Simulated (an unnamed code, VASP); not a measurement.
This is a calculation of BeSb for the unnamed code.

input.yaml

```yaml
crystal:
  lattice:
    - [3.8791, 0.0, 0.0]
    - [-1.93955, 3.3594, 0.0]
    - [0.0, 0.0, 3.03755]
  atoms:
    - { symbol: Be, position: [0.0, 0.0, 0.0] }
    - { symbol: Sb, position: [0.33333, 0.66667, 0.5] }
hamiltonian:
  xc: { exchange: pbe, correlation: pbe, exx: { coeff: 0.3, omega: 0.2 } }
  pseudopotentials: { kind: paw }
kpoints:
  mp_grid: { grid: [4, 4, 5] }
scf:
  occupations: { method: fermi_dirac, width: 0.05 }
output:
  forces: true
  stress: true
  eigenvalues: true
```

Potentials or basis: unnamed-code PAW.

The run is started by

```console
$ dft run input.yaml --threads 1 --pin off --max-ram 3584MiB --backend cpu --events-out ev --progress --plain --runs-dir out
```

Question: Translate it to VASP 6.6.1. Potentials there: VASP PAW PBE potentials, release 64 (Be, Sb).

Answer: As run (the cutoff follows the program's own potentials):

POSCAR

```
BeSb
1.0
    3.8791000000      0.0000000000      0.0000000000
   -1.9395500000      3.3594000000      0.0000000000
    0.0000000000      0.0000000000      3.0375500000
Be Sb
1 1
Direct
    0.0000000000      0.0000000000      0.0000000000
    0.3333300000      0.6666700000      0.5000000000
```

File INCAR.step1:

```
SYSTEM = BeSb
PREC = Accurate ; ENCUT = 520
EDIFF = 1E-5 ; ISMEAR = -1
SIGMA = 0.05 ; LREAL = .FALSE.
LASPH = .TRUE. ; NELM = 100
ALGO = Normal ; ISIF = 2
LWAVE = .TRUE. ; LCHARG = .FALSE.
NBANDS = 10 ; GGA = PE
```

Contents of INCAR.step2:

```
SYSTEM = BeSb
PREC = Accurate ; ENCUT = 520
EDIFF = 1E-6 ; ISMEAR = -1
SIGMA = 0.05 ; LREAL = .FALSE.
LASPH = .TRUE. ; NELM = 100
ALGO = Normal ; ISIF = 2
LWAVE = .FALSE. ; LCHARG = .FALSE.
GGA = PE ; LHFCALC = .TRUE.
HFSCREEN = 0.2 ; AEXX = 0.3
PRECFOCK = Fast ; NBANDS = 10
ISTART = 1
```

File KPOINTS:

```
regular mesh
0
G
  4 4 5
  0 0 0
```

Potentials or basis: VASP PAW PBE potentials, release 64 (Be, Sb).

Launch:

```console
$ cat potpaw_PBE.64/Be/POTCAR potpaw_PBE.64/Sb/POTCAR > POTCAR
$ cp INCAR.step1 INCAR
$ mpirun -np 1 vasp_std > vasp.out
$ cp INCAR.step2 INCAR
$ mpirun -np 1 vasp_std > vasp.out
```

Both were run:

|  | VASP | unnamed code | unnamed code less VASP |
| --- | --- | --- | --- |
| gap on the k mesh at the Fermi level (eV) | none | none | - |
| pressure (GPa) | -3.0 | -2.2 | +0.85 |
| largest component of the traceless stress (GPa) | 0.65 | 0.81 | +0.167 |

A gap of «none» marks a metal or a gap that the smearing closes. The two sets of potentials don't hold the same shells in valence.

Caveats: the k mesh is coarse (spacing up to 0.47 Å⁻¹), so the values aren't converged, least of all with exact exchange; the PAW data sets were made with another functional, which shifts forces and pressure a little (VASP); the PAW data sets come from PBE, with cores solved anew for the run's functional, which leaves a small shift of forces and pressure (unnamed code); the thresholds are loose for stress (unnamed code). Spin-orbit coupling is left out, which matters for the levels of Sb.

Time and hardware:

- unnamed code: 19 s of wall time on 1 thread of an Intel Xeon at 2.3 GHz, started by `dft run input.yaml --threads 1 --pin off --max-ram 3584MiB --backend cpu --events-out ev --progress --plain --runs-dir out`.

Each run was timed once on a host shared with other jobs, which can slow it. A run may also have computed things that aren't shown. The unnamed code was a development build.
